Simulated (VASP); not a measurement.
CsI (CsCl type):

```yaml
crystal:
  lattice:
    - [4.57000, 0.00000, 0.00000]
    - [0.00000, 4.57000, 0.00000]
    - [0.00000, 0.00000, 4.57000]
  atoms:
    - { symbol: Cs, position: [0.00000, 0.00000, 0.00000] }
    - { symbol: I, position: [0.50000, 0.50000, 0.50000] }
```

The lowest empty band near Γ, direction [111], from PBE with spin-orbit coupling in VASP (PAW); its two spin partners are averaged. The gap over the points computed is 3.63 eV, and the next band on that side lies 0.31 eV away at the edge.

Run with 400 eV cut-off, 7×7×7 Γ-centred mesh, Gaussian smearing of 0.050 eV, potentials Cs_sv I.

| distance from the edge in k (1/Å) | distance in energy (meV) |
|---|---|
| 0.018 | 4.4 |
| 0.025 | 8.6 |
| 0.035 | 16.8 |
| 0.050 | 34.0 |
| 0.070 | 66.0 |

Task: Fit E(1 + αE) = ħ²k²/2m* (ħ²/2m0 = 3.810 eV Å²) and predict the row at 0.095 1/Å.

Result: Least squares on the energies gives the electron mass m* = 0.277 m0 and α = 0.33 per eV, and so 119.5 meV. The run gave 119.5 meV, +0.0 meV from the fit.

Left out are points under 3 meV from the edge, since the levels carry 0.1 meV, and points farther than half the way to the next band.

The compound is CsI in the CsCl type structure. The cell was not relaxed at this level.
